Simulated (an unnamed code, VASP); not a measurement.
**Cross-check of NiSe2 (2H NiSe2 monolayer) between VASP and the unnamed code**

One calculation is typed for both programs; each brings its own data sets. How far apart do they land? The structure shown is the end of the unnamed-code relaxation below.

Main program and level: unnamed code; plane waves, with VASP 6.6.1 beside it; PBE.

## 1. The starting structure

The cell holds 3 atoms: 1 Ni and 2 Se. Cell: a = 3.514 Å, b = 3.514 Å, c = 16.160 Å, α = 90.0°, β = 90.0°, γ = 120.0°. As first built, before any earlier steps moved the atoms or strained the cell (in the runner's words): own sheet built from covalent radii; start for a relaxation. Vacuum lies along c.

Coordinates:

```cif
data_structure
_symmetry_space_group_name_H-M 'P 1'
_symmetry_Int_Tables_number 1
_cell_length_a 3.5142
_cell_length_b 3.5142
_cell_length_c 16.1600
_cell_angle_alpha 90.000
_cell_angle_beta 90.000
_cell_angle_gamma 120.000
_cell_volume 172.83
loop_
_atom_site_label
_atom_site_type_symbol
_atom_site_fract_x
_atom_site_fract_y
_atom_site_fract_z
_atom_site_occupancy
Ni1 Ni 0.00000 0.00000 0.50000 1
Se2 Se 0.33333 0.66667 0.58071 1
Se3 Se 0.33333 0.66667 0.41929 1
```

## 2. The unnamed code: relaxation, PBE

The unnamed code runs on its PAW soft_1 files.

This run makes the geometry at which the two programs are then compared.

The input, input.yaml:

```yaml
crystal:
  lattice:
    - [3.5472935293, 0.0, 0.0]
    - [-1.7736467647, 3.0720463111, 0.0]
    - [0.0, 0.0, 16.16]
  atoms:
    - { symbol: Ni, position: [0.0, 0.0, 0.5] }
    - { symbol: Se, position: [0.3333333333, 0.6666666667, 0.5794501787] }
    - { symbol: Se, position: [0.3333333333, 0.6666666667, 0.4205498213] }
kpoints:
  mp_grid: { grid: [8, 8, 1] }
scf:
  occupations: { method: fermi_dirac, width: 0.05 }
  max_iter: 100
  lower_state_search: "off"
hamiltonian:
  xc: pbe
  pseudopotentials: { kind: paw, paw: { folder: soft_1 } }
relax:
  adjacent_minimum: "off"
  f_tol: 0.01
  max_steps: 60
  cell: { fix: [c, alpha, beta] }
```

Run with:

```sh
$ dft run input.yaml --threads 4 --pin off --max-ram 10240MiB --backend cpu --events-out ev --progress --plain --runs-dir out
```

Numbers of over 12 decimals in the logs are rounded to 6 here.

Log:

```text
Engine: dft, aarch64-unknown-linux-gnu
Pseudopotentials: kind: paw
Pseudopotential: Ni, paw, valence charge 18, recommended cutoff 420 eV (normal), soft_1/Ni.paw
Pseudopotential: Se, paw, valence charge 16, recommended cutoff 420 eV (normal), soft_1/Se.paw
Functional definition: PBE
  parameter kappa = 0.804
  parameter beta = 0.066725
  exchange = pbe_x(kappa = kappa, mu = beta*pi^2/3)
  correlation = pbe_c(beta = beta)
Crystal: 3 atoms, lattice volume = 176.103 Å³
Basis set: ecut = 420 eV, 3421 PW (Γ), exchange–correlation on 48×48×240 points (8 copies of the dense FFT grid, shifted against one another)
Bands: 30, of which v1, the nominal top of the filled ones, is band 25 counted from 1 (24 counted from 0)
Symmetry: 12 space group operations
Space group: P-6m2 (ITA 187), of the structure as read, at distance tolerance 5.6e-5 Å
k-points: 10 of 64 (time reversal used)
Non-local potential: Ni, projectors of the file, l = 0: 3, l = 1: 2, l = 2: 3, l = 3: 1
Non-local potential: Se, projectors of the file, l = 0: 2, l = 1: 2, l = 2: 3, l = 3: 1
PAW form: soft (Blöchl's): semilocal exchange-correlation on the pseudo side does not see the compensation charge
PAW one-centre angular grid: Ni, 590 points (default); XC on 64 Gauss nodes
PAW one-centre angular grid: Se, 590 points (default); XC on 64 Gauss nodes
Initial density: superposition of atomic densities (neutral atoms: chi_scale 0, normalization atom)
Initial wavefunctions: pseudopotential atomic-orbital guess
Functional: x = pbe(κ = 0.804, μ = 0.219515), c = pbe(β = 0.066725)
SCF iter   1: F=—  HF=-16780.135947 eV  |F-HF|=—  |Δ(HF+E_count)|=         —  Δρ=9.22e-2  dr2=1.60e1  ethr=3.10e-3  ⟨swp⟩=8.9  Hψ=1405  notcnv=0
preconditioner: auto → LDOS  [insulator: Δε(μ)=0.228 eV  Ē_g=9.529 eV  σ=0.050 eV  W_gap=0.53  n_scr=40 (ndim 8)  ℏωp=13.1 eV  f_vac=0.636  D(μ)=1.12/eV (n_scr^D=4)  ε∞_Penn≈2.9  β→1.0]
SCF iter   2: F=—  HF=-16779.226248 eV  |F-HF|=—  |Δ(HF+E_count)|=   9.10e-1  Δρ=1.05e-1  dr2=1.85e1  ethr=3.10e-3  ⟨swp⟩=4.7  Hψ=775  notcnv=0
SCF iter   3: F=—  HF=-16778.171669 eV  |F-HF|=—  |Δ(HF+E_count)|=    1.05e0  Δρ=1.72e-2  dr2=5.20e-1  ethr=3.10e-3  ⟨swp⟩=3.0  Hψ=548  notcnv=0
SCF iter   4: F=—  HF=-16778.153747 eV  |F-HF|=—  |Δ(HF+E_count)|=   1.79e-2  Δρ=5.89e-3  dr2=4.80e-2  ethr=1.04e-3  ⟨swp⟩=2.0  Hψ=427  notcnv=0
SCF iter   5: F=—  HF=-16778.151981 eV  |F-HF|=—  |Δ(HF+E_count)|=   1.77e-3  Δρ=2.35e-3  dr2=1.40e-2  ethr=9.61e-5  ⟨swp⟩=2.7  Hψ=445  notcnv=0
SCF iter   6: F=—  HF=-16778.152417 eV  |F-HF|=—  |Δ(HF+E_count)|=   4.37e-4  Δρ=1.09e-3  dr2=1.45e-3  ethr=2.81e-5  ⟨swp⟩=3.0  Hψ=443  notcnv=0
SCF iter   7: F=—  HF=-16778.152519 eV  |F-HF|=—  |Δ(HF+E_count)|=   1.02e-4  Δρ=1.61e-4  dr2=1.00e-4  ethr=2.90e-6  ⟨swp⟩=2.0  Hψ=443  notcnv=0
SCF iter   8: F=—  HF=-16778.152546 eV  |F-HF|=—  |Δ(HF+E_count)|=   2.73e-5  Δρ=1.98e-4  dr2=6.56e-5  ethr=2.01e-7  ⟨swp⟩=2.5  Hψ=513  notcnv=0
SCF iter   9: F=—  HF=-16778.152555 eV  |F-HF|=—  |Δ(HF+E_count)|=   8.87e-6  Δρ=7.33e-5  dr2=9.39e-6  ethr=1.31e-7  ⟨swp⟩=1.0  Hψ=300  notcnv=0
SCF iter  10: F=—  HF=-16778.152557 eV  |F-HF|=—  |Δ(HF+E_count)|=   1.34e-6  Δρ=1.59e-5  dr2=4.30e-7  ethr=1.88e-8  ⟨swp⟩=1.2  Hψ=304  notcnv=0
SCF iter  11: F=-16778.152557 eV  HF=-16778.152557 eV  |F-HF|=5.82e-9  |Δ(HF+E_count)|=   2.80e-7  Δρ=7.56e-7  dr2=7.60e-10  ethr=2.00e-10  ⟨swp⟩=5.1  Hψ=1177  notcnv=0
SCF 1 converged in 11 iterations: F = -16778.152557 eV  dr2 = 7.60e-10
  greatest PAW one-centre occupation: 1.001 electrons in one spin orbital (limit 2), on the Ni atom at site 0 (counted from 0), in its partial waves of l = 1
relax step   1: F+E_penalty+E_count = -16778.15255683 eV  Δ(F+E_penalty+E_count) = +0.000e0 eV  max|allowed force component| = 5.217e-2 eV/Å  Δτ_max = 0.0000 Å  P = -0.092 GPa  Ω = 176.103 Å³  fix = [c, alpha, beta]  reactions: c +0.121 GPa  (11 SCF iters, dr2 threshold 1.00e-7 eV, accepted)
[...]
relax step   2: F+E_penalty+E_count = -16778.15444116 eV  Δ(F+E_penalty+E_count) = -1.884e-3 eV  max|allowed force component| = 3.487e-2 eV/Å  Δτ_max = 0.0069 Å  P = -0.058 GPa  Ω = 174.942 Å³  energy of the carried Pulay correction = +8.685e-5 eV  fix = [c, alpha, beta]  reactions: c +0.081 GPa  (6 SCF iters, dr2 threshold 1.70e-7 eV, accepted)
[...]
relax step   3: F+E_penalty+E_count = -16778.15579515 eV  Δ(F+E_penalty+E_count) = -1.354e-3 eV  max|allowed force component| = 3.281e-3 eV/Å  Δτ_max = 0.0134 Å  P = +0.005 GPa  Ω = 172.829 Å³  energy of the carried Pulay correction = +2.465e-4 eV  fix = [c, alpha, beta]  reactions: c -0.009 GPa  (6 SCF iters, dr2 threshold 7.60e-8 eV, accepted)
[...]
relax step   4: F+E_penalty+E_count = -16778.15555520 eV  Δ(F+E_penalty+E_count) = +2.400e-4 eV  max|allowed force component| = 3.124e-3 eV/Å  Δτ_max = 0.0000 Å  P = +0.005 GPa  Ω = 172.829 Å³  fix = [c, alpha, beta]  reactions: c -0.007 GPa  stress off target by 1.16e-2 GPa on what of the cell is left free  SCF on the basis re-selected at this cell (its energy is not comparable with the rows above)  (8 SCF iters)
basis re-selected at this cell: Δ(F+E_penalty+E_count) = +2.400e-4 eV, ΔP = +0.001 GPa vs the last step (what re-selecting the basis moved, of the pressure what is left beyond the Pulay correction that the steps carried, after the strain that the cell walked since its last selection, with what the two solves' SCF thresholds leave and, on support functions, any second-order correction that the steps lacked; it is no m [...]
SCF converged after 8 iterations
Free energy (F): -16778.155555 eV
Harris-Foulkes:  -16778.155555 eV  (|F-HF|=1.09e-11)
Internal energy: -16778.134988 eV  (E = F + TS)
E sigma→0 (E₀):  -16778.145272 eV
Entropy (-TS):   -0.020567 eV (-6.856 meV/atom)
Fermi energy:    0.688345 eV
--- Per-component energies (eV) ---
  E_band       = -1639.555865
  E_kinetic    = 559.630827
  E_local      = -41140.142606  (includes V_loc(G=0)·N_el)
  E_nonlocal   = -823.938648
  E_hartree    = 20534.136687
  E_xc         = -281.839758
  E_vxc        = -324.762146  (∫ρ·V_xc dr)
  E_paw        = -5918.740826  (= ΣΔE_a)
  E_vpaw       = -978.616993  (= ΣTr[D̂ρ^β])
  E_aug_tail   = 0.000176  (compensation charges beyond the density's cutoff)
  E_ewald      = 10292.759160
  E_smearing   = -0.020567  (= −TS)
  E_closure    = 0.000000  (closes the sum)
  Σ components = -16778.155555   (vs F -16778.155555, Δ=0.00e0)
--- Forces (eV/Å), atoms counted from 1 ---
  atom   1  Ni     0.00000000     0.00000000     0.00000000
  atom   2  Se     0.00000000    -0.00000000    -0.00312399
  atom   3  Se     0.00000000    -0.00000000     0.00312399
  max |Σ_I F_I| component: 1.17e-16 eV/Å
--- Stress (GPa, compression-positive) ---
        0.011600       0.000000       0.000000
       -0.000000       0.011600      -0.000000
        0.000000      -0.000000      -0.007263
  P = ⅓ Tr σ = 0.0053 GPa (0.053 kbar)
--- Relaxed structure (3 steps of the walk, 3 accepted, 1 SCFs on fresh bases) ---
  F+E_penalty+E_count = -16778.15555520 eV   max|allowed force component| = 3.124e-3 eV/Å   (the final SCF, on the basis selected at the relaxed cell)
  cell:  # Å, volume = 172.8290 Å³
    - [3.514167, 2.85979454247407e-11, 0]
    - [-1.757083, 3.043358, 0]
    - [0, 0, 16.16]
  atoms:
    - { symbol: Ni, position: [0, -2.8783559898885975e-17, 0.5] }
    - { symbol: Se, position: [0.333333, 0.666667, 0.580707] }
    - { symbol: Se, position: [0.333333, 0.666667, 0.419293] }
```

Wall time 5.1 s (4 threads of Arm Neoverse V1, shared host); peak memory 0.46 GiB.

In the SCF lines HF is the Harris–Foulkes energy and dr2 the Hartree energy of the density residual, in eV; the loop may stop once dr2 is under the threshold and the program's other checks hold. Hψ counts applications of the Hamiltonian.

## 3. VASP: single point, PBE

The same cell, functional, mesh and smearing now go to VASP, with its own data sets.

Lines of VASP's logs that name or quote its potential files are left out.

The input, INCAR:

```
SYSTEM = NiSe2
PREC = Accurate
ENCUT = 600
EDIFF = 1E-06
NELM = 120
ISMEAR = -1
SIGMA = 0.05
LREAL = .FALSE.
ALGO = Normal
GGA = PE
NBANDS = 17
LASPH = .TRUE.
LORBIT = 11
LWAVE = .FALSE.
LCHARG = .FALSE.
ISIF = 2
GGA_COMPAT = .FALSE.
```

The input, POSCAR:

```
NiSe2
1.0
    3.5141665970      0.0000000000      0.0000000000
   -1.7570832985      3.0433575461      0.0000000000
    0.0000000000      0.0000000000     16.1600000000
Ni Se
1 2
Direct
    0.0000000000      0.0000000000      0.5000000000
    0.3333333333      0.6666666667      0.5807070225
    0.3333333333      0.6666666667      0.4192929775
```

The input, KPOINTS:

```
Automatic mesh
0
Gamma
8 8 1
0 0 0
```

The projector-augmented-wave data sets are Ni and Se (PBE family, release 64).

Run with:

```sh
$ mpirun -np 1 vasp_std
```

Log:

```text
[banner, memory and clock lines left out]
running    1 mpi-ranks, on    1 nodes
 distrk:  each k-point on    1 cores,    1 groups
 distr:  one band on    1 cores,    1 groups

 POSCAR found type information on POSCAR NiSe
 POSCAR found :  2 types and       3 ions
 LDA part: xc-table for (Slater+PW92), standard interpolation
 POSCAR, INCAR and KPOINTS ok, starting setup
 FFT: planning ... GRIDC
 FFT: planning ... GRID_SOFT
 FFT: planning ... GRID
 WAVECAR not read
 entering main loop
       N       E                     dE             d eps       ncg     rms          rms(c)
DAV:   1     0.154473194215E+03    0.15447E+03   -0.91373E+03   340   0.116E+03
DAV:   2     0.238647922384E+01   -0.15209E+03   -0.14677E+03   450   0.232E+02
DAV:   3    -0.136155033747E+02   -0.16002E+02   -0.15838E+02   390   0.812E+01
DAV:   4    -0.140453866337E+02   -0.42988E+00   -0.42919E+00   479   0.152E+01
DAV:   5    -0.140531190659E+02   -0.77324E-02   -0.77312E-02   439   0.179E+00    0.139E+01
DAV:   6    -0.200623127711E+02   -0.60092E+01   -0.67067E+01   355   0.130E+02    0.257E+01
DAV:   7    -0.138717871814E+02    0.61905E+01   -0.75332E+00   410   0.683E+01    0.102E+01
DAV:   8    -0.130165485633E+02    0.85524E+00   -0.81793E+00   498   0.642E+01    0.667E+00
DAV:   9    -0.127452891771E+02    0.27126E+00   -0.26157E+00   434   0.209E+01    0.840E-01
DAV:  10    -0.127440160814E+02    0.12731E-02   -0.76559E-02   399   0.209E+00    0.598E-01
DAV:  11    -0.127392104637E+02    0.48056E-02   -0.85197E-03   434   0.868E-01    0.214E-01
DAV:  12    -0.127385549771E+02    0.65549E-03   -0.74542E-04   433   0.176E-01    0.165E-01
DAV:  13    -0.127381320204E+02    0.42296E-03   -0.23793E-03   405   0.650E-01    0.971E-02
DAV:  14    -0.127380270468E+02    0.10497E-03   -0.25921E-04   416   0.254E-01    0.361E-02
DAV:  15    -0.127380422790E+02   -0.15232E-04   -0.22383E-05   412   0.546E-02    0.111E-02
DAV:  16    -0.127380892358E+02   -0.46957E-04   -0.86601E-06   378   0.155E-02    0.997E-03
DAV:  17    -0.127381611955E+02   -0.71960E-04   -0.15733E-05   395   0.358E-02    0.440E-03
DAV:  18    -0.127382041906E+02   -0.42995E-04   -0.13253E-06   304   0.697E-03    0.381E-03
DAV:  19    -0.127382457015E+02   -0.41511E-04   -0.15889E-06   285   0.961E-03    0.137E-03
DAV:  20    -0.127382541778E+02   -0.84763E-05   -0.45900E-07   279   0.351E-03    0.115E-03
DAV:  21    -0.127382557736E+02   -0.15958E-05   -0.91642E-08   322   0.136E-03    0.682E-04
DAV:  22    -0.127382558531E+02   -0.79467E-07   -0.18115E-08   325   0.187E-03
   1 F= -.12738256E+02 E0= -.12727979E+02  d E =-.205541E-01
```

Hardware: 1 MPI rank of AMD EPYC 7B13 (Zen 3), shared host.

From OUTCAR (step 3):

```text
ion  position               nearest neighbor table
   1  0.000  0.000  0.500-   2 2.41   3 2.41   2 2.41   3 2.41   2 2.41   3 2.41
   2  0.333  0.667  0.581-   1 2.41   1 2.41   1 2.41   3 2.61
   3  0.333  0.667  0.419-   1 2.41   1 2.41   1 2.41   2 2.61

  LATTYP: Found a hexagonal cell.
 ALAT       =     3.5141665970
 C/A-ratio  =     4.5985298517

 Subroutine GETGRP returns: Found 12 space group operations
 (whereof 12 operations were pure point group operations)

The static configuration has the point symmetry D_3h.

 Found     10 irreducible k-points:

   k-points           NKPTS =     10   k-points in BZ     NKDIM =     10   number of bands    NBANDS=     17

   dimension x,y,z NGX =    28 NGY =   28 NGZ =  140
   dimension x,y,z NGXF=    56 NGYF=   56 NGZF=  280

   ENCUT  =  600.0 eV  44.10 Ry    6.64 a.u.   7.02  7.02 32.28*2*pi/ulx,y,z

   NELECT =      22.0000    total number of electrons

 k-points in reciprocal lattice and weights: Automatic mesh
   0.00000000  0.00000000  0.00000000       0.016
   0.12500000  0.00000000  0.00000000       0.094
   0.25000000  0.00000000  0.00000000       0.094
   0.37500000 -0.00000000  0.00000000       0.094
   0.50000000  0.00000000  0.00000000       0.047
   0.12500000  0.12500000  0.00000000       0.094
   0.25000000  0.12500000  0.00000000       0.188
   0.37500000  0.12500000  0.00000000       0.188
   0.25000000  0.25000000  0.00000000       0.094
   0.37500000  0.25000000  0.00000000       0.094

 average (electrostatic) potential at core
       1 -92.8690       2 -60.4048       3 -60.4048

 E-fermi :  -1.0677

 k-point     1 :       0.0000    0.0000    0.0000
  band No.  band energies     occupation
    ...
      5      -4.7119      2.00000
      6      -3.9647      2.00000
      7      -3.9647      2.00000
      8      -2.8569      2.00000
      9      -1.8758      2.00000
     10      -0.4626      0.00001
     11      -0.4625      0.00001
     12      -0.1704      0.00000
     13      -0.1704      0.00000
     14       2.3632      0.00000
    ...

 k-point     2 :       0.1250    0.0000    0.0000
  band No.  band energies     occupation
    ...
      6      -4.1321      2.00000
      7      -4.0750      2.00000
      8      -2.9386      2.00000
      9      -1.7365      2.00000
     10      -1.1983      1.86328
     11      -0.8488      0.02478
     12      -0.8006      0.00952
     13      -0.1591      0.00000
     14       2.8044      0.00000
     15       3.4957      0.00000
    ...

 k-point     3 :       0.2500    0.0000    0.0000
  band No.  band energies     occupation
    ...
      7      -4.3241      2.00000
      8      -3.1709      2.00000
      9      -2.3468      2.00000
     10      -1.9879      2.00000
     11      -1.4975      1.99963
     12      -0.8117      0.01188
     13      -0.1393      0.00000
     14       3.3887      0.00000
     15       3.9541      0.00000
     16       4.1767      0.00000
    ...

  Total        0.0758642      0.0758642     -0.0147415      0.0000000      0.0000000      0.0000000
  in kB        0.7032842      0.7032842     -0.1366578      0.0000000      0.0000000      0.0000000
  external PRESSURE =       0.4233036 kB  Pullay stress =       0.0000000 kB

  energy-cutoff  :      600.00
  volume of cell :      172.83
      direct lattice vectors                 reciprocal lattice vectors
     3.514166597  0.000000000  0.000000000     0.284562491  0.164292231  0.000000000
    -1.757083299  3.043357546  0.000000000     0.000000000  0.328584461  0.000000000
     0.000000000  0.000000000 16.160000000     0.000000000  0.000000000  0.061881188

 POSITION                                       TOTAL-FORCE (eV/Angst)
 -----------------------------------------------------------------------------------
      0.00000      0.00000      8.08000        -0.000000      0.000000      0.000000
     -0.00000      2.02891      9.38423         0.000000     -0.000000     -0.002784
     -0.00000      2.02891      6.77577         0.000000      0.000000      0.002784
 -----------------------------------------------------------------------------------
    total drift:                                0.000000     -0.000000     -0.000000

  FREE ENERGIE OF THE ION-ELECTRON SYSTEM (eV)
  ---------------------------------------------------
  free  energy   TOTEN  =       -12.7382558531 eV

  energy  without entropy=      -12.7177017798  energy(sigma->0) =      -12.72797882

 total charge
# of ion       s       p       d       tot
------------------------------------------
    1        0.426   0.520   8.398   9.343
    2        1.490   2.203   0.061   3.753
    3        1.490   2.203   0.061   3.753
--------------------------------------------------
tot          3.405   4.925   8.520  16.850

[... 3 further parts left out ...]
```

This run has no spin polarisation, so a moment on Ni, if there is one, isn't seen.

## 4. Comparison

Known differences besides the potentials themselves: the data sets hold 50 valence electrons in the unnamed code (on its PAW soft_1 files) and 22 in VASP; the cutoff is 420 eV in the unnamed code and 600 eV in VASP; the unnamed code's pressure holds a Pulay correction, VASP's none. Total energies have different zeros and are not compared.

Compared:

```tsv
quantity	unnamed code	VASP	difference
pressure (GPa)	0.01	0.04	-0.04
```

Where the cell holds vacuum, a pressure given here is an average over it and none of the material.

## 5. What came out

```
difference in pressure (single point, PBE) : -0.037 GPa
```

**Reading.** The difference in pressure is -0.037 GPa (single point, PBE), within the 1 GPa picked in this series as the mark of a large difference. The data sets hold unlike numbers of valence electrons (50 in the unnamed code and 22 in VASP), so part of the differences may come from the potentials. 1 further pair of this series is not shown here. How closely two codes agree says nothing of how well the functional describes the real material.

[Lines on the potential files, build, host, timing and source positions are cut from VASP's logs without a mark.]

[Logs are printed without paths, hosts, clocks, repeated set-up lines and the standing remarks that a program may print on its own settings, such as how far it seeks lower states.]

[Hosts, paths, dates, database ids (printed as entryN), source tags and the programs' standing remarks are cut or masked in the printed files.]

[VASP runs that did not converge can be left out without a line of their own.]
